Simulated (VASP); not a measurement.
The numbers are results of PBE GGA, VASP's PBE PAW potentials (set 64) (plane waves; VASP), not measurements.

VASP ran on this input.

**INCAR**
```
! general
SYSTEM      = PdIn
PREC        = Normal
ENCUT       = 300
LREAL       = Auto   ! projection in real space or not
ISYM        = 0

! electronic loop
EDIFF       = 1E-5
NELM        = 100   ! most electronic steps
NELMIN      = 4
ALGO        = Fast

! smearing
ISMEAR      = -1   ! Fermi-Dirac
SIGMA       = 0.0689   ! width (eV)

! functional
GGA         = PE   ! PBE

! ions
IBRION      = 0   ! molecular dynamics
NSW         = 50
ISIF        = 2   ! forces and stress, cell fixed
POTIM       = 2   ! step
TEBEG       = 800
TEEND       = 800
MDALGO      = 2
SMASS       = 1
RANDOM_SEED = 818555 0 0

! output
LWAVE       = .False.
LCHARG      = .False.
```

### POSCAR
```
PdIn
1
    6.5000000000     0.0000000000     0.0000000000
    0.0000000000     6.5000000000     0.0000000000
    0.0000000000     0.0000000000     6.5000000000
In Pd
8 8
Direct
  0.2500000000   0.2500000000   0.2500000000
  0.2500000000   0.2500000000   0.7500000000
  0.2500000000   0.7500000000   0.2500000000
  0.2500000000   0.7500000000   0.7500000000
  0.7500000000   0.2500000000   0.2500000000
  0.7500000000   0.2500000000   0.7500000000
  0.7500000000   0.7500000000   0.2500000000
  0.7500000000   0.7500000000   0.7500000000
  0.0000000000   0.0000000000   0.0000000000
  0.0000000000   0.0000000000   0.5000000000
  0.0000000000   0.5000000000   0.0000000000
  0.0000000000   0.5000000000   0.5000000000
  0.5000000000   0.0000000000   0.0000000000
  0.5000000000   0.0000000000   0.5000000000
  0.5000000000   0.5000000000   0.0000000000
  0.5000000000   0.5000000000   0.5000000000
```

**KPOINTS**
```
Automatic mesh
0
Gamma
1 1 1
0 0 0
```

POTCAR, in this order: In_d Pd (PBE.64 set). Program: vasp_gam.

The resulting files:

File OUTCAR:
```
 ion  position               nearest neighbor table
   1  0.250  0.250  0.250-   9 2.81  10 2.81  11 2.81  12 2.81  13 2.81  14 2.81  15 2.81  16 2.81
                             5 3.25   2 3.25   3 3.25   2 3.25   3 3.25   5 3.25
   2  0.250  0.250  0.750-   9 2.81  10 2.81  11 2.81  12 2.81  13 2.81  14 2.81  15 2.81  16 2.81
                             6 3.25   1 3.25   4 3.25   1 3.25   4 3.25   6 3.25
   3  0.250  0.750  0.250-   9 2.81  10 2.81  11 2.81  12 2.81  13 2.81  14 2.81  15 2.81  16 2.81
                             7 3.25   1 3.25   4 3.25   4 3.25   1 3.25   7 3.25
   4  0.250  0.750  0.750-   9 2.81  10 2.81  11 2.81  12 2.81  13 2.81  14 2.81  15 2.81  16 2.81
                             8 3.25   2 3.25   3 3.25   3 3.25   2 3.25   8 3.25
   5  0.750  0.250  0.250-   9 2.81  10 2.81  11 2.81  12 2.81  13 2.81  14 2.81  15 2.81  16 2.81
                             7 3.25   1 3.25   6 3.25   6 3.25   7 3.25   1 3.25
   6  0.750  0.250  0.750-   9 2.81  10 2.81  11 2.81  12 2.81  13 2.81  14 2.81  15 2.81  16 2.81
                             8 3.25   2 3.25   5 3.25   5 3.25   8 3.25   2 3.25
   7  0.750  0.750  0.250-   9 2.81  10 2.81  11 2.81  12 2.81  13 2.81  14 2.81  15 2.81  16 2.81
                             8 3.25   3 3.25   5 3.25   8 3.25   5 3.25   3 3.25
   8  0.750  0.750  0.750-   9 2.81  10 2.81  11 2.81  12 2.81  13 2.81  14 2.81  15 2.81  16 2.81
                             7 3.25   4 3.25   6 3.25   7 3.25   6 3.25   4 3.25
   9  0.000  0.000  0.000-   1 2.81   2 2.81   3 2.81   4 2.81   5 2.81   6 2.81   7 2.81   8 2.81
                            10 3.25  11 3.25  13 3.25  10 3.25  11 3.25  13 3.25
  10  0.000  0.000  0.500-   1 2.81   2 2.81   3 2.81   4 2.81   5 2.81   6 2.81   7 2.81   8 2.81
                             9 3.25  12 3.25  14 3.25   9 3.25  12 3.25  14 3.25
  11  0.000  0.500  0.000-   1 2.81   2 2.81   3 2.81   4 2.81   5 2.81   6 2.81   7 2.81   8 2.81
                             9 3.25  12 3.25  15 3.25  12 3.25   9 3.25  15 3.25
  12  0.000  0.500  0.500-   1 2.81   2 2.81   3 2.81   4 2.81   5 2.81   6 2.81   7 2.81   8 2.81
                            10 3.25  11 3.25  16 3.25  11 3.25  10 3.25  16 3.25
...
```

**OSZICAR**
```
...
       N       E                     dE             d eps       ncg     rms          rms(c)
DAV:   1    -0.690497264191E+02    0.52570E-02   -0.79421E-04   158   0.867E-01    0.108E-02
RMM:   2    -0.690497418690E+02   -0.15450E-04   -0.18907E-04   253   0.835E-02    0.120E-02
RMM:   3    -0.690497435523E+02   -0.16833E-05   -0.52679E-05   176   0.271E-02    0.107E-02
RMM:   4    -0.690497442102E+02   -0.65787E-06   -0.12144E-05   117   0.192E-02
     36 T=   543. E= -.68687096E+02 F= -.69049744E+02 E0= -.68918004E+02  EK= 0.10534E+01 SP= -.13E+01 SK= 0.59E+00
       N       E                     dE             d eps       ncg     rms          rms(c)
DAV:   1    -0.690416179583E+02    0.81256E-02   -0.88053E-04   150   0.911E-01    0.252E-02
RMM:   2    -0.690416345657E+02   -0.16607E-04   -0.21542E-04   252   0.933E-02    0.200E-02
RMM:   3    -0.690416372670E+02   -0.27013E-05   -0.58125E-05   184   0.279E-02    0.208E-02
RMM:   4    -0.690416370983E+02    0.16863E-06   -0.12190E-05   119   0.186E-02
     37 T=   576. E= -.68687090E+02 F= -.69041637E+02 E0= -.68909933E+02  EK= 0.11178E+01 SP= -.14E+01 SK= 0.62E+00
       N       E                     dE             d eps       ncg     rms          rms(c)
DAV:   1    -0.690293803077E+02    0.12257E-01   -0.90019E-04   150   0.945E-01    0.445E-02
RMM:   2    -0.690293989255E+02   -0.18618E-04   -0.21895E-04   252   0.882E-02    0.304E-02
RMM:   3    -0.690293957453E+02    0.31802E-05   -0.58562E-05   186   0.287E-02    0.163E-02
RMM:   4    -0.690293952745E+02    0.47082E-06   -0.16026E-05   118   0.192E-02
     38 T=   611. E= -.68687009E+02 F= -.69029395E+02 E0= -.68897747E+02  EK= 0.11842E+01 SP= -.15E+01 SK= 0.65E+00
       N       E                     dE             d eps       ncg     rms          rms(c)
DAV:   1    -0.690121804784E+02    0.17215E-01   -0.85812E-04   214   0.988E-01    0.206E-02
RMM:   2    -0.690122095250E+02   -0.29047E-04   -0.27720E-04   252   0.967E-02    0.288E-02
RMM:   3    -0.690121998036E+02    0.97214E-05   -0.78814E-05   224   0.343E-02    0.109E-02
RMM:   4    -0.690122000977E+02   -0.29412E-06   -0.18328E-05   121   0.211E-02
     39 T=   646. E= -.68686952E+02 F= -.69012200E+02 E0= -.68880623E+02  EK= 0.12519E+01 SP= -.16E+01 SK= 0.67E+00
       N       E                     dE             d eps       ncg     rms          rms(c)
DAV:   1    -0.689892537618E+02    0.22946E-01   -0.10180E-03   190   0.103E+00    0.198E-02
RMM:   2    -0.689892728173E+02   -0.19055E-04   -0.27559E-04   256   0.982E-02    0.187E-02
RMM:   3    -0.689892737717E+02   -0.95441E-06   -0.61760E-05   177   0.283E-02    0.181E-02
RMM:   4    -0.689892740039E+02   -0.23215E-06   -0.14136E-05   119   0.183E-02
     40 T=   681. E= -.68686902E+02 F= -.68989274E+02 E0= -.68857791E+02  EK= 0.13201E+01 SP= -.17E+01 SK= 0.69E+00
       N       E                     dE             d eps       ncg     rms          rms(c)
DAV:   1    -0.689599636881E+02    0.29310E-01   -0.98657E-04   166   0.105E+00    0.279E-02
RMM:   2    -0.689599893595E+02   -0.25671E-04   -0.32426E-04   253   0.106E-01    0.215E-02
RMM:   3    -0.689599893539E+02    0.55952E-08   -0.78491E-05   206   0.331E-02    0.130E-02
RMM:   4    -0.689599901409E+02   -0.78700E-06   -0.19028E-05   119   0.212E-02
     41 T=   716. E= -.68686869E+02 F= -.68959990E+02 E0= -.68828621E+02  EK= 0.13878E+01 SP= -.18E+01 SK= 0.71E+00
       N       E                     dE             d eps       ncg     rms          rms(c)
DAV:   1    -0.689236795927E+02    0.36310E-01   -0.10926E-03   182   0.109E+00    0.245E-02
RMM:   2    -0.689237082837E+02   -0.28691E-04   -0.32876E-04   252   0.104E-01    0.204E-02
RMM:   3    -0.689237084712E+02   -0.18753E-06   -0.89625E-05   204   0.357E-02    0.886E-03
RMM:   4    -0.689237088480E+02   -0.37674E-06   -0.19597E-05   122   0.218E-02
     42 T=   750. E= -.68686752E+02 F= -.68923709E+02 E0= -.68792471E+02  EK= 0.14542E+01 SP= -.19E+01 SK= 0.72E+00
       N       E                     dE             d eps       ncg     rms          rms(c)
DAV:   1    -0.688802583370E+02    0.43450E-01   -0.10886E-03   206   0.111E+00    0.186E-02
RMM:   2    -0.688802848838E+02   -0.26547E-04   -0.32685E-04   254   0.105E-01    0.125E-02
RMM:   3    -0.688802888913E+02   -0.40075E-05   -0.74481E-05   192   0.319E-02    0.130E-02
RMM:   4    -0.688802896501E+02   -0.75880E-06   -0.17998E-05   119   0.202E-02
     43 T=   783. E= -.68686684E+02 F= -.68880290E+02 E0= -.68749200E+02  EK= 0.15187E+01 SP= -.20E+01 SK= 0.72E+00
       N       E                     dE             d eps       ncg     rms          rms(c)
DAV:   1    -0.688297375623E+02    0.50551E-01   -0.11902E-03   198   0.113E+00    0.200E-02
RMM:   2    -0.688297641655E+02   -0.26603E-04   -0.32799E-04   252   0.105E-01    0.149E-02
RMM:   3    -0.688297690313E+02   -0.48657E-05   -0.81185E-05   204   0.337E-02    0.158E-02
RMM:   4    -0.688297698569E+02   -0.82565E-06   -0.17157E-05   116   0.202E-02
     44 T=   815. E= -.68686585E+02 F= -.68829770E+02 E0= -.68698842E+02  EK= 0.15809E+01 SP= -.22E+01 SK= 0.72E+00
       N       E                     dE             d eps       ncg     rms          rms(c)
DAV:   1    -0.687724204878E+02    0.57349E-01   -0.12475E-03   206   0.116E+00    0.201E-02
RMM:   2    -0.687724476088E+02   -0.27121E-04   -0.32639E-04   254   0.103E-01    0.139E-02
RMM:   3    -0.687724503352E+02   -0.27265E-05   -0.79830E-05   196   0.337E-02    0.886E-03
RMM:   4    -0.687724510876E+02   -0.75235E-06   -0.18602E-05   123   0.203E-02
     45 T=   846. E= -.68686387E+02 F= -.68772451E+02 E0= -.68641695E+02  EK= 0.16407E+01 SP= -.23E+01 SK= 0.72E+00
       N       E                     dE             d eps       ncg     rms          rms(c)
DAV:   1    -0.687090951310E+02    0.63355E-01   -0.11702E-03   174   0.118E+00    0.243E-02
RMM:   2    -0.687091216817E+02   -0.26551E-04   -0.33064E-04   256   0.106E-01    0.145E-02
RMM:   3    -0.687091274762E+02   -0.57945E-05   -0.86640E-05   195   0.350E-02    0.136E-02
RMM:   4    -0.687091284549E+02   -0.97873E-06   -0.22472E-05   129   0.213E-02
     46 T=   876. E= -.68686208E+02 F= -.68709128E+02 E0= -.68578549E+02  EK= 0.16982E+01 SP= -.24E+01 SK= 0.71E+00
       N       E                     dE             d eps       ncg     rms          rms(c)
DAV:   1    -0.686403267254E+02    0.68801E-01   -0.12405E-03   256   0.119E+00    0.168E-02
RMM:   2    -0.686403557046E+02   -0.28979E-04   -0.34832E-04   254   0.108E-01    0.113E-02
RMM:   3    -0.686403604531E+02   -0.47485E-05   -0.85689E-05   203   0.349E-02    0.126E-02
RMM:   4    -0.686403614199E+02   -0.96687E-06   -0.20108E-05   124   0.205E-02
     47 T=   904. E= -.68685996E+02 F= -.68640361E+02 E0= -.68509959E+02  EK= 0.17533E+01 SP= -.25E+01 SK= 0.70E+00
       N       E                     dE             d eps       ncg     rms          rms(c)
DAV:   1    -0.685666513780E+02    0.73709E-01   -0.12362E-03   166   0.121E+00    0.184E-02
RMM:   2    -0.685666810465E+02   -0.29669E-04   -0.35300E-04   254   0.109E-01    0.156E-02
RMM:   3    -0.685666853322E+02   -0.42857E-05   -0.81653E-05   201   0.345E-02    0.160E-02
RMM:   4    -0.685666865605E+02   -0.12283E-05   -0.19636E-05   121   0.204E-02
     48 T=   932. E= -.68685710E+02 F= -.68566687E+02 E0= -.68436459E+02  EK= 0.18062E+01 SP= -.26E+01 SK= 0.68E+00
       N       E                     dE             d eps       ncg     rms          rms(c)
DAV:   1    -0.684891509827E+02    0.77534E-01   -0.12330E-03   190   0.123E+00    0.207E-02
RMM:   2    -0.684891831592E+02   -0.32176E-04   -0.37592E-04   255   0.110E-01    0.160E-02
RMM:   3    -0.684891874603E+02   -0.43012E-05   -0.84594E-05   200   0.356E-02    0.157E-02
RMM:   4    -0.684891887174E+02   -0.12571E-05   -0.21724E-05   131   0.208E-02
     49 T=   958. E= -.68685398E+02 F= -.68489189E+02 E0= -.68359128E+02  EK= 0.18573E+01 SP= -.27E+01 SK= 0.66E+00
       N       E                     dE             d eps       ncg     rms          rms(c)
DAV:   1    -0.684088846346E+02    0.80303E-01   -0.12203E-03   158   0.125E+00    0.310E-02
RMM:   2    -0.684089135200E+02   -0.28885E-04   -0.35991E-04   258   0.111E-01    0.160E-02
RMM:   3    -0.684089197030E+02   -0.61831E-05   -0.92046E-05   204   0.362E-02    0.130E-02
RMM:   4    -0.684089206030E+02   -0.89993E-06   -0.25404E-05   129   0.216E-02
     50 T=   984. E= -.68685083E+02 F= -.68408921E+02 E0= -.68279015E+02  EK= 0.19069E+01 SP= -.28E+01 SK= 0.64E+00
```

File OUTCAR:
```
------------------------ aborting loop because EDIFF is reached ----------------------------------------
  FORCE on cell =-STRESS in cart. coord.  units (eV):
  Direction    XX          YY          ZZ          XY          YZ          ZX
  --------------------------------------------------------------------------------------
  Total       15.6350311     18.4109045     12.5018641     -2.6761631     -1.3329146      1.2261273
  in kB       91.2156303    107.4102279     72.9365618    -15.6128827     -7.7762971      7.1532939
  external PRESSURE =      90.5208067 kB  Pullay stress =       0.0000000 kB
  kinetic pressure (ideal gas correction) =      7.33 kB
  total pressure  =     97.85 kB
  Total+kin.   102.918     113.265      77.365     -17.418      -9.976       7.287
  volume of cell :      274.62
      direct lattice vectors                 reciprocal lattice vectors
     6.500000000  0.000000000  0.000000000     0.153846154  0.000000000  0.000000000
     0.000000000  6.500000000  0.000000000     0.000000000  0.153846154  0.000000000
     0.000000000  0.000000000  6.500000000     0.000000000  0.000000000  0.153846154
 POSITION                                       TOTAL-FORCE (eV/Angst)
 -----------------------------------------------------------------------------------
      1.46005      1.72709      1.50559         1.115430     -0.025092     -0.051091
      1.60040      1.63611      4.84261         2.017102     -1.057318      1.592575
      1.65884      4.99666      1.75972        -1.642948      0.496345     -1.673098
      1.73231      4.76382      4.94477        -0.374018      0.805394     -0.124865
      5.04045      1.64753      1.62732        -1.299050      0.044968      0.146306
      4.89317      1.51830      4.84331        -0.458977     -0.387222      0.634785
      4.75365      4.92094      1.67353         1.571693     -0.440566     -1.031989
      4.75679      4.79148      4.78000         0.697627      0.532876      0.218795
      6.42469      6.34742      0.21679         0.695050      0.142077     -0.578436
      0.14479      0.11023      3.32302        -0.720158     -0.597899     -0.761471
      6.34478      3.59842      6.42885         0.665150     -0.994440      0.172095
      0.03873      2.97914      3.58075        -0.588302      2.398853     -2.090324
      3.11967      0.12431      6.43054        -0.277726      0.124239     -0.012752
      3.45749      6.39263      3.23234        -1.102456      1.036843      0.825674
      3.51441      3.07639      6.42592        -0.882834     -0.308989      0.813476
      3.06802      3.36937      2.88677         0.620380     -1.786936      1.925070
 -----------------------------------------------------------------------------------
    total drift:                                0.035963     -0.016869      0.004750
  FREE ENERGIE OF THE ION-ELECTRON SYSTEM (eV)
  ---------------------------------------------------
  free  energy   TOTEN  =       -68.4089206030 eV

  energy  without entropy=      -68.1491098640  energy(sigma->0) =      -68.27901523
  ENERGY OF THE ELECTRON-ION-THERMOSTAT SYSTEM (eV)
  ---------------------------------------------------
% ion-electron   TOTEN  =       -68.408921  see above
  kinetic energy EKIN   =         1.906939
  kin. lattice  EKIN_LAT=         0.000000  (temperature  983.51 K)
  nose potential ES     =        -2.819381
  nose kinetic   EPS    =         0.636280
  ---------------------------------------------------
  total energy   ETOTAL =       -68.685083 eV
```
(Selected blocks of OUTCAR.)

File CONTCAR:
```
PdIn
   1.00000000000000
     6.5000000000000000    0.0000000000000000    0.0000000000000000
     0.0000000000000000    6.5000000000000000    0.0000000000000000
     0.0000000000000000    0.0000000000000000    6.5000000000000000
  In              Pd
     8     8
Direct
     0.2246224603276500    0.2657069188818634    0.2316286085588302
     0.2462157966243100    0.2517099728569968    0.7450165634702990
     0.2552058184185346    0.7687162951846641    0.2707262272840069
     0.2665084623756948    0.7328948834590409    0.7607331468248530
     0.7754535190905902    0.2534667989650055    0.2503576894817440
     0.7527956941926635    0.2335843228657933    0.7451238893551284
     0.7313301308192455    0.7570678365129232    0.2574663541292753
     0.7318145462914019    0.7371505422603150    0.7353853240141642
    -0.0115854116511601   -0.0234741506307243    0.0333521713148482
     0.0222749274640746    0.0169587132020114    0.5112337607871207
    -0.0238805539397775    0.5536026368616974   -0.0109468398948253
     0.0059591073292642    0.4583294370699337    0.5508852055028362
     0.4799492760467963    0.0191249696018494   -0.0106855487987512
     0.5319208119548635   -0.0165186320982239    0.4972837237783136
     0.5406790052183351    0.4732911783268681   -0.0113968210073938
     0.4720035585036980    0.5183647886487195    0.4441177184170496
```

At this cut-off the stress carries a Pulay error, which pulls relaxed volumes low.

The cell is a supercell, built from PdIn (CsCl type). Its lattice is the typed one, not relaxed at this level. For a metal, 16 atoms with the Γ point alone are too few for converged energies, forces or pressures, and 50 steps are too short to equilibrate at 800 K: the run shows how such a calculation goes, not the properties of hot PdIn.
